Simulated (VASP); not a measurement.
C (space group C2/m): computed properties

Method: r2SCAN meta-GGA, VASP's PBE PAW potentials (set 64) (plane waves; VASP).

| Quantity | Value |
|---|---|
| space group | C2/m (12) |
| cell | a = 4.2571 Å, b = 2.4579 Å, c = 3.7650 Å, α = 90.00°, β = 111.50°, γ = 90.00° |
| volume per atom | 9.16 Å^3/atom |
| density | 2.18 g/cm³ |

```yaml
crystal:
  lattice:
    - [2.12856, -1.22895, -0.00006]
    - [2.12856, 1.22895, -0.00006]
    - [-1.37998, 0.00000, 3.50303]
  atoms:
    - { symbol: C, position: [0.83336, 0.83336, 0.00005] }
    - { symbol: C, position: [0.16664, 0.16664, 0.99995] }
```

This is graphite: flat honeycomb layers, stacked nearly as in the rhombohedral (ABC) form. It is a semimetal. No dispersion correction was added, so the spacing between the layers (3.50 Å) comes out too wide and the density too low.

The structure comes from a computed database's C entry (C2/m); how it stands against other phases isn't given here. It was relaxed first. Symmetry was kept, so distortions that lower it aren't found.
